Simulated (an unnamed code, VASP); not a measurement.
# Ta2Se3S (1T-TaSSe under 1T-TaSe2, AA): VASP beside the unnamed code, part 2 of 2

Wanted: the spread between two codes on one cell, functional and k mesh. Of the first pair: The structure shown is the start of the unnamed-code relaxation below; VASP solves that cell, so the two are compared at the walk's first step.

VASP 6.6.1 and the unnamed code.

So far: The structure; the unnamed code: relaxation, PBE with D3(BJ).

**3. VASP: single point, PBE with D3(BJ), start cell, pair 1**

Level of this step: PBE with D3(BJ), zero-moment start; plane waves and PAW (Se, Ta_pv, S) (VASP).

The same cell, functional, mesh and smearing now go to VASP, with its own data sets.

Lines of VASP's logs that name or quote its potential files are left out.

Input file INCAR:

```
SYSTEM = Ta2Se3S
PREC = Accurate
ENCUT = 400
EDIFF = 1E-06
NELM = 200
ISMEAR = -1
SIGMA = 0.05
LREAL = .FALSE.
ALGO = Normal
GGA = PE
IVDW = 12
NBANDS = 32
ISPIN = 2
MAGMOM = 0 0 0 -0 -0 0
LASPH = .TRUE.
LMAXMIX = 4
LORBIT = 11
LWAVE = .FALSE.
LCHARG = .FALSE.
ISIF = 2
LDIPOL = .TRUE.
IDIPOL = 3
DIPOL = 0.5 0.5 0.5
LVHAR = .TRUE.
GGA_COMPAT = .FALSE.
NELMDL = -8
KPAR = 2
```

Input file POSCAR:

```
Ta2Se3S
1.0
    3.4375000000      0.0000000000      0.0000000000
   -1.7187500000      2.9769620000      0.0000000000
    0.0000000000      0.0000000000     51.8422260000
Se Ta S
3 2 1
Direct
    0.6666667227      0.3333334453      0.3992884102
    0.6666667227      0.3333334453      0.5280355438
    0.3333334453      0.6666668906      0.6007115898
    0.0000000000      0.0000000000      0.4363812040
    0.0000000000      0.0000000000      0.5643735668
    0.3333334453      0.6666668906      0.4692031936
```

Input file KPOINTS:

```
Automatic mesh
0
Gamma
12 12 1
0 0 0
```

Potentials, in the order of the species: Se, Ta_pv and S (PBE family, release 64).

On the command line:

```console
$ mpirun -np 2 vasp_std
```

Numbers of over 12 decimals in the logs are rounded to 6 here.

Log:

```text
[banner, memory and clock lines left out]
running    2 mpi-ranks, on    1 nodes
 distrk:  each k-point on    1 cores,    2 groups
 distr:  one band on    1 cores,    1 groups

 POSCAR found type information on POSCAR SeTaS
 POSCAR found :  3 types and       6 ions
 LDA part: xc-table for (Slater+PW92), standard interpolation
|                                                                             |
|           W    W    AA    RRRRR   N    N  II  N    N   GGGG   !!!           |
|           W    W   A  A   R    R  NN   N  II  NN   N  G    G  !!!           |
|           W    W  A    A  R    R  N N  N  II  N N  N  G       !!!           |
|           W WW W  AAAAAA  RRRRR   N  N N  II  N  N N  G  GGG   !            |
|           WW  WW  A    A  R   R   N   NN  II  N   NN  G    G                |
|           W    W  A    A  R    R  N    N  II  N    N   GGGG   !!!           |
|                                                                             |
|     One of the lattice vectors is very long (>50 A), but AMIN is rather     |
|     large. This can spoil convergence since charge sloshing might occur     |
|     along the long lattice vector. If problems with convergence are         |
|     observed, try to decrease AMIN to a smaller value (e.g. 0.01).          |
|     Note: This warning only applies if the self-consistency cycle is        |
|     used.                                                                   |
|                                                                             |

 POSCAR, INCAR and KPOINTS ok, starting setup
 FFT: planning ... GRIDC
 FFT: planning ... GRID_SOFT
 FFT: planning ... GRID
 WAVECAR not read
 entering main loop
       N       E                     dE             d eps       ncg     rms          rms(c)
DAV:   1     0.280149168140E+03    0.28015E+03   -0.17399E+04  3024   0.868E+02
DAV:   2    -0.903872334666E+01   -0.28919E+03   -0.27954E+03  3520   0.198E+02
DAV:   3    -0.443687198698E+02   -0.35330E+02   -0.34828E+02  3040   0.664E+01
DAV:   4    -0.454592734137E+02   -0.10906E+01   -0.10807E+01  3216   0.135E+01
DAV:   5    -0.454875283650E+02   -0.28255E-01   -0.28203E-01  3312   0.201E+00
DAV:   6    -0.454883190983E+02   -0.79073E-03   -0.79003E-03  3248   0.344E-01
DAV:   7    -0.454883628329E+02   -0.43735E-04   -0.43723E-04  3504   0.714E-02
DAV:   8    -0.454883639912E+02   -0.11583E-05   -0.11582E-05  3128   0.106E-02    0.180E+01
DAV:   9    -0.431897381405E+02    0.22986E+01   -0.13258E+01  2896   0.174E+01    0.969E+00
DAV:  10    -0.570539915722E+02   -0.13864E+02   -0.75859E+01  3728   0.247E+01    0.157E+01
DAV:  11    -0.471405129582E+02    0.99135E+01   -0.16662E+02  3784   0.236E+01    0.801E+00
DAV:  12    -0.438273270401E+02    0.33132E+01   -0.22190E+01  2920   0.112E+01    0.525E+00
DAV:  13    -0.426137853465E+02    0.12135E+01   -0.18686E+00  3160   0.683E+00    0.267E+00
DAV:  14    -0.424056109563E+02    0.20817E+00   -0.74440E-01  3184   0.317E+00    0.153E+00
[...]
DAV:  27    -0.423096336029E+02   -0.37820E-04   -0.58818E-06  2624   0.129E-02    0.420E-03
DAV:  28    -0.423096560798E+02   -0.22477E-04   -0.25380E-06  2672   0.511E-03    0.233E-03
DAV:  29    -0.423096683131E+02   -0.12233E-04   -0.20459E-07  2040   0.163E-03    0.227E-03
DAV:  30    -0.423096942651E+02   -0.25952E-04   -0.79471E-07  2104   0.351E-03    0.144E-03
DAV:  31    -0.423096991314E+02   -0.48663E-05   -0.25927E-07  2016   0.189E-03    0.108E-03
DAV:  32    -0.423097016879E+02   -0.25565E-05   -0.83902E-08  1744   0.105E-03    0.892E-04
DAV:  33    -0.423097071398E+02   -0.54520E-05   -0.15186E-07  1832   0.127E-03    0.114E-03
DAV:  34    -0.423097077462E+02   -0.60634E-06   -0.38251E-08  1824   0.685E-04
   1 F= -.44356744E+02 E0= -.44343023E+02  d E =-.274417E-01  mag=    -0.0001
```

Parts of OUTCAR (step 3):

```text
ion  position               nearest neighbor table
   1  0.667  0.333  0.399-   4 2.76   4 2.76   4 2.76
   2  0.667  0.333  0.528-   5 2.74   5 2.74   5 2.74
   3  0.333  0.667  0.601-   5 2.74   5 2.74   5 2.74
   4  0.000  0.000  0.436-   6 2.61   6 2.61   6 2.61   1 2.76   1 2.76   1 2.76
   5  0.000  0.000  0.564-   2 2.74   3 2.74   3 2.74   2 2.74   2 2.74   3 2.74
   6  0.333  0.667  0.469-   4 2.61   4 2.61   4 2.61

  LATTYP: Found a hexagonal cell.
 ALAT       =     3.4375000000
 C/A-ratio  =    15.0813748364

 Subroutine GETGRP returns: Found  6 space group operations
 (whereof  6 operations were pure point group operations)

The static configuration has the point symmetry C_3v.

 Found     19 irreducible k-points:

   k-points           NKPTS =     19   k-points in BZ     NKDIM =     19   number of bands    NBANDS=     32

   dimension x,y,z NGX =    24 NGY =   24 NGZ =  350
   dimension x,y,z NGXF=    48 NGYF=   48 NGZF=  700

   ENCUT  =  400.0 eV  29.40 Ry    5.42 a.u.   5.61  5.61 84.54*2*pi/ulx,y,z

   NELECT =      46.0000    total number of electrons

 k-points in reciprocal lattice and weights: Automatic mesh
   0.00000000  0.00000000  0.00000000       0.007
   0.08333333  0.00000000  0.00000000       0.042
   0.16666667  0.00000000  0.00000000       0.042
   0.25000000  0.00000000  0.00000000       0.042
   0.33333333  0.00000000  0.00000000       0.042
   0.41666667  0.00000000  0.00000000       0.042
   0.50000000  0.00000000  0.00000000       0.021
   0.08333333  0.08333333  0.00000000       0.042
   0.16666667  0.08333333  0.00000000       0.083
[...]
0.33333333  0.25000000  0.00000000       0.083
   0.33333333  0.33333333  0.00000000       0.014

 dipolmoment           0.000000      0.000000      0.003200 electrons x Angstroem

 average (electrostatic) potential at core
       1 -60.8710       2 -60.9140       3 -60.8622       4 -46.4925       5 -46.3101
       6 -94.2605

 E-fermi :  -2.5394

 spin component 1
 k-point     1 :       0.0000    0.0000    0.0000
  band No.  band energies     occupation
    ...
     15      -4.9033      1.00000
     16      -4.6765      1.00000
     17      -4.3489      1.00000
     18      -4.3489      1.00000
     19      -2.9670      0.99981
     20      -2.3735      0.03495
     21      -2.3735      0.03495
     22      -2.3464      0.02062
     23      -1.9743      0.00001
     24      -1.9743      0.00001
    ...

 k-point     2 :       0.0833    0.0000    0.0000
  band No.  band energies     occupation
    ...
     18      -4.2513      1.00000
     19      -3.2515      1.00000
     20      -3.1076      0.99999
     21      -2.7546      0.98667
     22      -2.7011      0.96211
     23      -2.4825      0.24262
     24      -2.2468      0.00286
     25      -1.7412      0.00000
     26      -1.5954      0.00000
     27      -1.5460      0.00000
    ...

 k-point     3 :       0.1667    0.0000    0.0000
  band No.  band energies     occupation
    ...
     19      -4.2591      1.00000
     20      -4.0985      1.00000
     21      -3.1881      1.00000
     22      -2.9656      0.99980
     23      -2.8085      0.99542
     24      -2.4869      0.25909
     25      -1.7314      0.00000
     26      -1.4190      0.00000
     27      -1.1978      0.00000
     28      -1.0038      0.00000
    ...

 k-point     4 :       0.2500    0.0000    0.0000
  band No.  band energies     occupation
    ...
     20      -4.3394      1.00000
     21      -3.4397      1.00000
     22      -3.2202      1.00000
     23      -3.0813      0.99998
     24      -2.8916      0.99913
     25      -1.5363      0.00000
     26      -1.1875      0.00000
     27      -0.8691      0.00000
     28      -0.7129      0.00000
     29       0.2688      0.00000
    ...

 k-point     5 :       0.3333    0.0000    0.0000
  band No.  band energies     occupation
    ...
     20      -4.5513      1.00000
     21      -3.5347      1.00000
     22      -3.4315      1.00000
     23      -3.2855      1.00000
     24      -3.2509      1.00000
     25      -0.9889      0.00000
     26      -0.6993      0.00000
     27      -0.5026      0.00000
     28      -0.3669      0.00000
     29       0.7123      0.00000
    ...

 k-point     6 :       0.4167    0.0000    0.0000
  band No.  band energies     occupation
    ...
     20      -4.7343      1.00000
     21      -3.6606      1.00000
     22      -3.5722      1.00000
     23      -3.4676      1.00000
     24      -3.3078      1.00000
     25      -0.2683      0.00000
     26      -0.1280      0.00000
     27      -0.0499      0.00000
     28       0.0087      0.00000
     29       0.9875      0.00000
    ...

 Edisp (eV)   -2.04704

  Total      -7.94250    -7.94250   -18.28723     0.00000     0.00000     0.00000
  in kB     -23.98657   -23.98657   -55.22795     0.00000     0.00000     0.00000
  external pressure =      -34.40 kB  Pullay stress =        0.00 kB

  energy-cutoff  :      400.00
  volume of cell :      530.52
      direct lattice vectors                 reciprocal lattice vectors
     3.437500000  0.000000000  0.000000000     0.290909091  0.167956460  0.000000000
    -1.718750000  2.976962000  0.000000000     0.000000000  0.335912921  0.000000000
     0.000000000  0.000000000 51.842226000     0.000000000  0.000000000  0.019289295

 POSITION                                       TOTAL-FORCE (eV/Angst)
 -----------------------------------------------------------------------------------
      1.71875      0.99232     20.70000        -0.000000      0.000000      2.508600
      1.71875      0.99232     27.37454        -0.000000      0.000000      2.174147
      0.00000      1.98464     31.14223         0.000000      0.000000     -2.189471
      0.00000      0.00000     22.62297        -0.000000      0.000000      0.094033
      0.00000      0.00000     29.25838        -0.000000      0.000000     -0.141227
      0.00000      1.98464     24.32454         0.000000     -0.000000     -2.446083
 -----------------------------------------------------------------------------------
    total drift:                               -0.000000     -0.000830      0.000596

  FREE ENERGIE OF THE ION-ELECTRON SYSTEM (eV)
  ---------------------------------------------------
  free  energy   TOTEN  =       -44.3567436921 eV

  energy  without entropy=      -44.3293019901  energy(sigma->0) =      -44.34302284

 vacuum level on the upper side and lower side of the slab         2.337         2.280

 total charge
# of ion       s       p       d       tot
------------------------------------------
    1        1.481   2.260   0.038   3.779
    2        1.484   2.256   0.042   3.782
    3        1.480   2.270   0.040   3.789
    4        0.268   6.135   2.141   8.544
    5        0.269   6.131   2.173   8.573
    6        1.359   2.288   0.000   3.648
--------------------------------------------------
tot          6.340  21.341   4.433  32.114

 magnetization (x)
# of ion       s       p       d       tot
------------------------------------------
    1        0.000   0.000  -0.000   0.000
    2        0.000  -0.000   0.000  -0.000
    3       -0.000  -0.000  -0.000  -0.000
    4       -0.000  -0.000  -0.000  -0.000
    5        0.000  -0.000   0.000   0.000
    6        0.000   0.000   0.000   0.000
--------------------------------------------------
tot          0.000   0.000  -0.000  -0.000

[... 4 further parts left out ...]
```

**4. Differences**

Known differences besides the potentials themselves: the unnamed code cuts the interaction across the vacuum, VASP repeats the sheet with a dipole correction (LDIPOL); the data sets hold 80 valence electrons in the unnamed code (on its default PAW (the set named soft_2) files) and 46 in VASP; the cutoff is 420 eV in the unnamed code and 400 eV in VASP. Total energies have different zeros and are not compared.

Forces (eV/Å; atoms numbered as in POSCAR):

```tsv
atom	unnamed code x, y, z	VASP x, y, z
Se1	0.000, 0.000, 2.522	0.000, 0.000, 2.509
Se2	0.000, 0.000, 2.188	0.000, 0.000, 2.174
Se3	0.000, 0.000, -2.204	0.000, 0.000, -2.189
Ta4	0.000, 0.000, 0.080	0.000, 0.000, 0.094
Ta5	0.000, 0.000, -0.142	0.000, 0.000, -0.141
S6	0.000, 0.000, -2.443	0.000, 0.000, -2.446
```

The forces differ by 6.6 meV/Å r.m.s., which is 0.6 % of the r.m.s. force of 1.101 eV/Å (both taken over all components). Moments aren't recorded for both runs of this pair, so they may hold unlike magnetic states. Where the cell holds vacuum, a pressure given here is an average over it and none of the material.

**5. The unnamed code: relaxation, PBE with D3(BJ)**

This run makes the geometry at which the two programs are then compared.

The structure compared here is the end of the unnamed-code relaxation.

This is the run of step 2 again, met here at its other cell.

**6. VASP: single point, PBE with D3(BJ), relaxed cell, pair 2**

The same cell, functional, mesh and smearing now go to VASP, with its own data sets.

INCAR is that of step 3.

Input file POSCAR:

```
Ta2Se3S
1.0
    3.4132642914      0.0000000000      0.0000000000
   -1.7066321457      2.9559735862      0.0000000000
    0.0000000000      0.0000000000     51.8422255908
Se Ta S
3 2 1
Direct
    0.6666666667      0.3333333333      0.4103488980
    0.6666666667      0.3333333333      0.5250983716
    0.3333333333      0.6666666667      0.5900319992
    0.0000000000      0.0000000000      0.4431627045
    0.0000000000      0.0000000000      0.5574119298
    0.3333333333      0.6666666667      0.4719396361
```

KPOINTS is that of step 3.

On the command line:

```console
$ mpirun -np 2 vasp_std
```

Log:

```text
[banner, memory and clock lines left out]
running    2 mpi-ranks, on    1 nodes
[...]
LDA part: xc-table for (Slater+PW92), standard interpolation
 [... a notice as in an earlier step ...]

 POSCAR, INCAR and KPOINTS ok, starting setup
[...]
entering main loop
       N       E                     dE             d eps       ncg     rms          rms(c)
DAV:   1     0.292219283784E+03    0.29222E+03   -0.17601E+04  3056   0.871E+02
DAV:   2    -0.876393999868E+01   -0.30098E+03   -0.29005E+03  3408   0.202E+02
DAV:   3    -0.447187191787E+02   -0.35955E+02   -0.35526E+02  3080   0.681E+01
DAV:   4    -0.457320997309E+02   -0.10134E+01   -0.10048E+01  3216   0.132E+01
[...]
DAV:  33    -0.432703434442E+02   -0.56839E-05   -0.14191E-07  1840   0.176E-03    0.209E-03
DAV:  34    -0.432703487921E+02   -0.53479E-05   -0.23520E-07  1960   0.191E-03    0.814E-04
DAV:  35    -0.432703496209E+02   -0.82881E-06   -0.53255E-08  1800   0.979E-04
   1 F= -.45538193E+02 E0= -.45524294E+02  d E =-.277987E-01  mag=     0.0000
```

Parts of OUTCAR (step 6):

```text
 Edisp (eV)   -2.26784

  Total       0.08909     0.08909     0.13203     0.00000     0.00000    -0.00000
  in kB       0.27288     0.27288     0.40442     0.00000     0.00000    -0.00000
  external pressure =        0.32 kB  Pullay stress =        0.00 kB

 POSITION                                       TOTAL-FORCE (eV/Angst)
 -----------------------------------------------------------------------------------
      1.70663      0.98532     21.27340         0.000000     -0.000000     -0.031554
      1.70663      0.98532     27.22227         0.000000     -0.000000     -0.030250
     -0.00000      1.97065     30.58857        -0.000000      0.000000      0.031384
      0.00000      0.00000     22.97454        -0.000000     -0.000000      0.023202
      0.00000      0.00000     28.89748         0.000000     -0.000000      0.001803
     -0.00000      1.97065     24.46640         0.000000     -0.000000      0.005415
 -----------------------------------------------------------------------------------
    total drift:                               -0.000000     -0.000000      0.001349

  FREE ENERGIE OF THE ION-ELECTRON SYSTEM (eV)
  ---------------------------------------------------
  free  energy   TOTEN  =       -45.5381930679 eV

  energy  without entropy=      -45.5103944068  energy(sigma->0) =      -45.52429374

 magnetization (x)
# of ion       s       p       d       tot
------------------------------------------
    1       -0.000   0.000   0.000   0.000
    2       -0.000  -0.000   0.000  -0.000
    3       -0.000   0.000   0.000   0.000
    4        0.000   0.000   0.000   0.000
    5       -0.000  -0.000   0.000   0.000
    6       -0.000  -0.000   0.000  -0.000
--------------------------------------------------
tot         -0.000   0.000   0.000   0.000

[... 1 part as in an earlier step ...]

[... 2 further parts left out ...]
[key lines of the parts left out:]
E-fermi :  -2.3588
```

**7. Differences**

What differs besides the data sets and the points named for the pairs above, as far as they apply: the data sets hold 80 valence electrons in the unnamed code (on its default PAW (the set named soft_2) files) and 46 in VASP. Total energies have different zeros and are not compared.

The largest component of a force difference here is 32 meV/Å. Where the cell holds vacuum, a pressure given here is an average over it and none of the material.

**8. Outcome**

| Property | Result |
| --- | --- |
| r.m.s. force difference (single point, PBE with D3(BJ), start cell, pair 1) | 0.60 % of the r.m.s. force |
| r.m.s. force difference (single point, PBE with D3(BJ), relaxed cell, pair 2) | 14 meV/Å |

In words: The r.m.s. force difference is 14 meV/Å (single point, PBE with D3(BJ), relaxed cell, pair 2), beyond the 12 meV/Å picked in this series as the mark of a large difference. The data sets hold unlike numbers of valence electrons (80 in the unnamed code and 46 in VASP), so part of the differences may come from the potentials. What causes the difference of the single point, PBE with D3(BJ), relaxed cell, pair 2 pair stays open here. Such differences can come from data sets, numerical settings and the points named under the comparisons, not from the functional's error against experiment.

[Lines on the potential files, build, host, timing and source positions are cut from VASP's logs without a mark.]

[Logs are printed without paths, hosts, clocks, repeated set-up lines and the standing remarks that a program may print on its own settings, such as how far it seeks lower states.]

[Hosts, paths, dates, database ids (printed as entryN), source tags and the programs' standing remarks are cut or masked in the printed files.]

[VASP runs that did not converge can be left out without a line of their own.]
